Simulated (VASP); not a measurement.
# NiMoIrPdW (P3m1) in VASP: notebook

Aim: see how the results for NiMoIrPdW move with the level of theory and the settings. Levels: LDA, BLYP, r2SCAN+rVV10. Tasks: single point.

All numbers are computed with VASP 6.6.1; they aren't measurements. Logs are shortened: lines on timing, memory, paths and dates and some standing lists are left out, and cuts for length are marked.

### Step 1. The cell of the first run

Symmetry: P3m1, No. 156, trigonal system. Conventional cell: a = 2.761 Å, b = 2.761 Å, c = 11.341 Å, α = 90.00°, β = 90.00°, γ = 120.00°. Ni (site symmetry 3m) has 3 W at 2.59 Å and 3 Pd at 2.68 Å and 6 Ni at 2.76 Å within 3.4 Å. Mo (site symmetry 3m) has 3 Ir at 2.66 Å and 1 W at 2.66 Å and 6 Mo at 2.76 Å within 3.5 Å. Pd (site symmetry 3m) has 3 Ni at 2.68 Å and 6 Pd at 2.76 Å and 3 Ir at 2.84 Å within 3.5 Å. Within 3.5 Å of Ir (site symmetry 3m) lie 3 Mo at 2.66 Å and 6 Ir at 2.76 Å and 3 Pd at 2.84 Å. Within 3.4 Å of W (site symmetry 3m) lie 3 Ni at 2.59 Å and 1 Mo at 2.66 Å and 6 W at 2.76 Å.

### Step 2. Single point, LDA, collinear spin, ferromagnetic start

INCAR reads:

```
SYSTEM = NiMoIrPdW
PREC = Accurate
ENCUT = 520
EDIFF = 1E-7
ISMEAR = -1
SIGMA = 0.05
LREAL = .FALSE.
LASPH = .TRUE.
NELM = 150
ALGO = Normal
ISIF = 2
LWAVE = .FALSE.
LCHARG = .FALSE.
ISPIN = 2
MAGMOM = 1 1 0 0.6 0
LORBIT = 11
LMAXMIX = 4
NBANDS = 40
```

KPOINTS reads:

```
regular mesh
0
G
  8 8 2
  0 0 0
```

POSCAR reads:

```
NiMoIrPdW
1.0
    2.7607800000      0.0000000000      0.0000000000
   -1.3803900000      2.3909000000      0.0000000000
    0.0000000000      0.0000000000     11.3405100000
Ni Mo Pd Ir W
1 1 1 1 1
Direct
    0.0000000000      0.0000000000      0.7091700000
    0.6666700000      0.3333300000      0.2942500000
    0.6666700000      0.3333300000      0.8990100000
    0.0000000000      0.0000000000      0.1060400000
    0.6666700000      0.3333300000      0.5292100000
```

Potentials or basis: VASP PAW LDA potentials, release 64 (Ni, Mo_sv, Pd, Ir, W_sv).

Started as:

```console
cat potpaw_LDA.64/Ni/POTCAR potpaw_LDA.64/Mo_sv/POTCAR potpaw_LDA.64/Pd/POTCAR potpaw_LDA.64/Ir/POTCAR potpaw_LDA.64/W_sv/POTCAR > POTCAR
mpirun -np 1 vasp_std > vasp.out
```

OUTCAR:

```text
SYSTEM = NiMoIrPdW
   PREC = Accurate
   ENCUT = 520
   EDIFF = 1E-7
   ISMEAR = -1
   LREAL = .FALSE.
   LASPH = .TRUE.
   NELM = 150
   ISIF = 2
   ISPIN = 2
   LORBIT = 11

 ion  position               nearest neighbor table
   1  0.000  0.000  0.709-   5 2.59   5 2.59   5 2.59   3 2.68   3 2.68   3 2.68
   2  0.667  0.333  0.294-   4 2.66   4 2.66   4 2.66   5 2.66
   3  0.667  0.333  0.899-   1 2.68   1 2.68   1 2.68   4 2.84   4 2.84   4 2.84
   4  0.000  0.000  0.106-   2 2.66   2 2.66   2 2.66   3 2.84   3 2.84   3 2.84
   5  0.667  0.333  0.529-   1 2.59   1 2.59   1 2.59   2 2.66

  LATTYP: Found a hexagonal cell.
 ALAT       =     2.7607800000
 C/A-ratio  =     4.1077195575

  Lattice vectors:

 A1 = (   2.7607800000,   0.0000000000,   0.0000000000)
 A2 = (  -1.3803900000,   2.3909000000,   0.0000000000)
 A3 = (   0.0000000000,   0.0000000000,  11.3405100000)

Analysis of symmetry for initial positions (statically):
=====================================================================
 Subroutine PRICEL returns:
 Original cell was already a primitive cell.

 Routine SETGRP: Setting up the symmetry group for a
 hexagonal supercell.

 Subroutine GETGRP returns: Found  2 space group operations
 (whereof  2 operations were pure point group operations)
 out of a pool of 24 trial point group operations.

The static configuration has the point symmetry C_1h.

Analysis of symmetry for dynamics (positions and initial velocities):
=====================================================================
 Subroutine PRICEL returns:
 Original cell was already a primitive cell.

 Routine SETGRP: Setting up the symmetry group for a
 hexagonal supercell.

 Subroutine GETGRP returns: Found  2 space group operations
 (whereof  2 operations were pure point group operations)
 out of a pool of 24 trial point group operations.

The dynamic configuration has the point symmetry C_1h.

Analysis of structural, dynamic, and magnetic symmetry:
=====================================================================
 Subroutine PRICEL returns:
 Original cell was already a primitive cell.

 Routine SETGRP: Setting up the symmetry group for a
 hexagonal supercell.

 Subroutine GETGRP returns: Found  2 space group operations
 (whereof  2 operations were pure point group operations)
 out of a pool of 24 trial point group operations.

The overall configuration has the point symmetry C_1h.

 Subroutine INISYM returns: Found  2 space group operations
 (whereof  2 operations are pure point group operations),
 and found     1 'primitive' translations

----------------------------------------------------------------------------------------

                                     Primitive cell

  volume of cell :      74.8559

  direct lattice vectors                    reciprocal lattice vectors
     2.760780000  0.000000000  0.000000000     0.362216475  0.209126270  0.000000000
    -1.380390000  2.390900000  0.000000000     0.000000000  0.418252541  0.000000000
     0.000000000  0.000000000 11.340510000     0.000000000  0.000000000  0.088179456

  length of vectors
     2.760780000  2.760775138 11.340510000     0.418251804  0.418252541  0.088179456

  position of ions in fractional coordinates (direct lattice)
     0.000000000  0.000000000  0.709170000
     0.666670000  0.333330000  0.294250000
     0.666670000  0.333330000  0.899010000
     0.000000000  0.000000000  0.106040000
     0.666670000  0.333330000  0.529210000

  ion indices of the primitive-cell ions
   primitive index   ion index
                 1           1
                 2           2
                 3           3
                 4           4
                 5           5

----------------------------------------------------------------------------------------

 KPOINTS: regular mesh

Automatic generation of k-mesh.
 Grid dimensions read from file:
 generate k-points for:    8    8    2

 Generating k-lattice:

  Cartesian coordinates                     Fractional coordinates (reciprocal lattice)
     0.045277059  0.026140784  0.000000000     0.125000000  0.000000000  0.000000000
     0.000000000  0.052281568  0.000000000     0.000000000  0.125000000  0.000000000
     0.000000000  0.000000000  0.044089728     0.000000000  0.000000000  0.500000000

  Length of vectors
     0.052281476  0.052281568  0.044089728

  Shift w.r.t. Gamma in fractional coordinates (k-lattice)
     0.000000000  0.000000000  0.000000000

 Subroutine IBZKPT returns following result:
 ===========================================

 Found     42 irreducible k-points:

 Following reciprocal coordinates:
            Coordinates               Weight
  0.000000  0.000000  0.000000      1.000000
  0.125000  0.000000  0.000000      4.000000
 -0.125000  0.125000  0.000000      2.000000
  0.250000  0.000000  0.000000      4.000000
 -0.250000  0.250000  0.000000      2.000000
  0.375000  0.000000  0.000000      4.000000
[... 16 lines left out ...]
  0.125000  0.000000  0.500000      4.000000
 -0.125000  0.125000  0.500000      2.000000
 [... further k-points ...]
   k-points           NKPTS =     42   k-points in BZ     NKDIM =     42   number of bands    NBANDS=     40
   number of dos      NEDOS =    301   number of ions     NIONS =      5
   total plane-waves  NPLWV =  48384
   dimension x,y,z NGX =    24 NGY =   24 NGZ =   84
   dimension x,y,z NGXF=    48 NGYF=   48 NGZF=  168
   ions per type =               1   1   1   1   1
   NGX,Y,Z   is equivalent  to a cutoff of  14.45, 14.45, 12.31 a.u.
   NGXF,Y,Z  is equivalent  to a cutoff of  28.90, 28.90, 24.63 a.u.
 SYSTEM =  NiMoIrPdW
   PREC   = accura    normal or accurate (medium, high low for compatibility)
   ISTART =      0    job   : 0-new  1-cont  2-samecut
   ICHARG =      2    charge: 1-file 2-atom 10-const
   ISPIN  =      2    spin polarized calculation?
   LNONCOLLINEAR =      F non collinear calculations
   LSORBIT =      F    spin-orbit coupling
   LASPH  =      T    aspherical Exc in radial PAW
   ENCUT  =  520.0 eV  38.22 Ry    6.18 a.u.   5.13  5.13 21.09*2*pi/ulx,y,z
   NELM   =    150;   NELMIN=  2; NELMDL= -5     # of ELM steps
   EDIFF  = 0.1E-06   stopping-criterion for ELM
   LREAL  =      F    real-space projection
   EDIFFG = 0.1E-05   stopping-criterion for IOM
   NSW    =      0    number of steps for IOM
   IBRION =     -1    ionic relax: 0-MD 1-quasi-New 2-CG
   NFREE  =      0    steps in history (QN), initial steepest desc. (CG)
   ISIF   =      2    stress and relaxation
   ISYM   =      2    0-nonsym 1-usesym 2-fastsym
   POTIM  = 0.5000    time-step for ionic-motion
   TEBEG  =    0.0;   TEEND  =   0.0 temperature during run
   PSTRESS=    0.0 pullay stress
   NELECT =      57.0000    total number of electrons
   NUPDOWN=      -1.0000    fix difference up-down
   EMIN   =  10.00;   EMAX   =-10.00  energy-range for DOS
   EFERMI =   0.00;   METHOD = LEGACY
   ISMEAR =    -1;   SIGMA  =   0.05  broadening in eV -4-tet -1-fermi 0-gaus
   EFERMI_NEDOS =   21; number of points for ismear=-14 and -15
   IALGO  =     38    algorithm
   IMIX   =      4    mixing-type and parameters
     AMIX     =   0.40;   BMIX     =  1.00
     AMIX_MAG =   1.60;   BMIX_MAG =  1.00
  volume/ion in A,a.u.               =      14.97       101.03
  Fermi-wavevector in a.u.,A,eV,Ry     =   1.494943  2.825032 30.407026  2.234853
  Thomas-Fermi vector in A             =   2.607151
   LORBIT       =     11    0 simple, 1 ext, 2 COOP (PROOUT), +10 PAW based schemes
   GGA     = CA    functional components
   LHFCALC =     F    Hartree Fock is set to
   AEXX    =    0.0000 exact exchange contribution
   IVDW    =     0    specifies the selected vdW correction
   LEPSILON=     F    determine dielectric tensor
   LRPA    =     F    only Hartree local field effects (RPA)
 spin polarized calculation
  energy-cutoff  :      520.00
  volume of cell :       74.86
 maximum number of plane-waves:      2042
 NGX is ok and might be reduce to    24
   NGX = 11   NGY = 11   NGZ = 43

 number of electron      56.9999995 magnetization       0.0000703

 Free energy of the ion-electron system (eV)
  ---------------------------------------------------
  ext. energy  EPLUGINS =         0.00000000
  ---------------------------------------------------
  free energy    TOTEN  =       -48.25306654 eV

  energy without entropy =      -48.20918963  energy(sigma->0) =      -48.23112808

 E-fermi :   9.8606     XC(G=0): -13.4157

 val. band max:        9.8428795121   @ k =   0.5000   0.0000   0.5000
 cond. band min:       9.8612431867   @ k =   0.0000   0.0000   0.5000
 fundamental gap:      0.0183636745
 Fermi energy:         9.8606295486

 spin component 1

 k-point     1 :       0.0000    0.0000    0.0000
  band No.  band energies     occupation
      1     -63.6075      1.00000
      2     -50.8157      1.00000
      3     -28.2036      1.00000
      4     -27.4491      1.00000
      5     -27.4491      1.00000
      6     -25.1146      1.00000
[... 32 lines left out ...]
     39      18.5072      0.00000
     40      19.5201      0.00000

 k-point     2 :       0.1250    0.0000    0.0000
  band No.  band energies     occupation
      1     -63.5914      1.00000
      2     -50.7864      1.00000
      3     -28.1766      1.00000
      4     -27.6358      1.00000
      5     -27.4916      1.00000
      6     -25.0863      1.00000
[... 935 lines left out ...]
     39      17.8415      0.00000
     40      21.7425      0.00000

 k-point    24 :      -0.1250    0.1250    0.5000
  band No.  band energies     occupation
      1     -63.5914      1.00000
      2     -50.7864      1.00000
      3     -28.1766      1.00000
      4     -27.6358      1.00000
      5     -27.4916      1.00000
      6     -25.0863      1.00000
[... 32 lines left out ...]
     39      17.8415      0.00000
     40      21.7425      0.00000

 [... further k-points ...]

 spin component 2

 k-point     1 :       0.0000    0.0000    0.0000
  band No.  band energies     occupation
      1     -63.6075      1.00000
      2     -50.8157      1.00000
      3     -28.2036      1.00000
      4     -27.4490      1.00000
      5     -27.4490      1.00000
      6     -25.1146      1.00000
[... 32 lines left out ...]
     39      18.5072      0.00000
     40      19.5202      0.00000

 k-point     2 :       0.1250    0.0000    0.0000
  band No.  band energies     occupation
      1     -63.5914      1.00000
      2     -50.7864      1.00000
      3     -28.1765      1.00000
      4     -27.6357      1.00000
      5     -27.4916      1.00000
      6     -25.0863      1.00000
[... 935 lines left out ...]
     39      17.8415      0.00000
     40      21.7425      0.00000

 k-point    24 :      -0.1250    0.1250    0.5000
  band No.  band energies     occupation
      1     -63.5914      1.00000
      2     -50.7864      1.00000
      3     -28.1765      1.00000
      4     -27.6358      1.00000
      5     -27.4916      1.00000
      6     -25.0863      1.00000
[... 32 lines left out ...]
     39      17.8415      0.00000
     40      21.7425      0.00000

 [... further k-points ...]

------------------------ aborting loop because EDIFF is reached ----------------------------------------

  FORCE on cell =-STRESS in cart. coord.  units (eV):
  Direction    XX          YY          ZZ          XY          YZ          ZX
  --------------------------------------------------------------------------------------
  -------------------------------------------------------------------------------------
  Total       -6.0243761     -6.0244291     -6.1828477     -0.0000704      0.0000315     -0.0000548
  in kB     -128.9427304   -128.9438647   -132.3345779     -0.0015067      0.0006747     -0.0011722
  external PRESSURE =    -130.0737243 kB  Pullay stress =       0.0000000 kB

 VOLUME and BASIS-vectors are now :
 -----------------------------------------------------------------------------
  energy-cutoff  :      520.00
  volume of cell :       74.86
      direct lattice vectors                 reciprocal lattice vectors
     2.760780000  0.000000000  0.000000000     0.362216475  0.209126270  0.000000000
    -1.380390000  2.390900000  0.000000000     0.000000000  0.418252541  0.000000000
     0.000000000  0.000000000 11.340510000     0.000000000  0.000000000  0.088179456

 POSITION                                       TOTAL-FORCE (eV/Angst)
 -----------------------------------------------------------------------------------
      0.00000      0.00000      8.04235         0.000026     -0.000015     -0.064644
      1.38040      0.79696      3.33695        -0.000052      0.000030     -0.011184
      1.38040      0.79696     10.19523        -0.000021      0.000012     -0.000726
      0.00000      0.00000      1.20255         0.000063     -0.000036     -0.209596
      1.38040      0.79696      6.00151        -0.000015      0.000009      0.286149
 -----------------------------------------------------------------------------------
    total drift:                                0.000006      0.000008     -0.000137

  FREE ENERGIE OF THE ION-ELECTRON SYSTEM (eV)
  ---------------------------------------------------
  free  energy   TOTEN  =       -48.2530665372 eV

  energy  without entropy=      -48.2091896268  energy(sigma->0) =      -48.23112808

 total charge

# of ion       s       p       d       tot
------------------------------------------
    1        0.462   0.420   8.339   9.221
    2        2.378   6.186   4.010  12.574
    3        0.496   0.485   8.477   9.458
    4        0.687   0.644   6.980   8.310
    5        2.440   6.265   3.402  12.107
--------------------------------------------------
tot          6.464  14.000  31.208  51.671

 magnetization (x)

# of ion       s       p       d       tot
------------------------------------------
    1        0.000   0.000   0.000   0.000
    2        0.000  -0.000   0.000   0.000
    3       -0.000  -0.000  -0.000  -0.000
    4       -0.000  -0.000  -0.000  -0.000
    5        0.000   0.000   0.000   0.000
--------------------------------------------------
tot          0.000   0.000   0.000   0.000
```

Wall time 14 min (1 thread of AMD EPYC 7R43 (Zen 3), shared host); peak memory 0.32 GiB.

What came out:

```
Free energy                                           : -48.2531 eV
Pressure                                              : -13.0 GPa
Largest force                                         : 0.286 eV/Å
Net moment                                            : 0.00 μB per cell
Valence electrons inside the program's atomic spheres : Ni 9.22; Mo 12.57; Pd 9.46; Ir 8.31; W 12.11
```

Forces on the atoms (eV/Å):
```
Ni   0.000  0.000 -0.065
Mo   0.000  0.000 -0.011
Pd   0.000  0.000 -0.001
Ir   0.000  0.000 -0.210
W    0.000  0.000  0.286
```

Caveat: the cell stands under tension; spin-orbit coupling is left out, which moves the levels of the heavy elements.

(Part 1 of 3 ends here.)
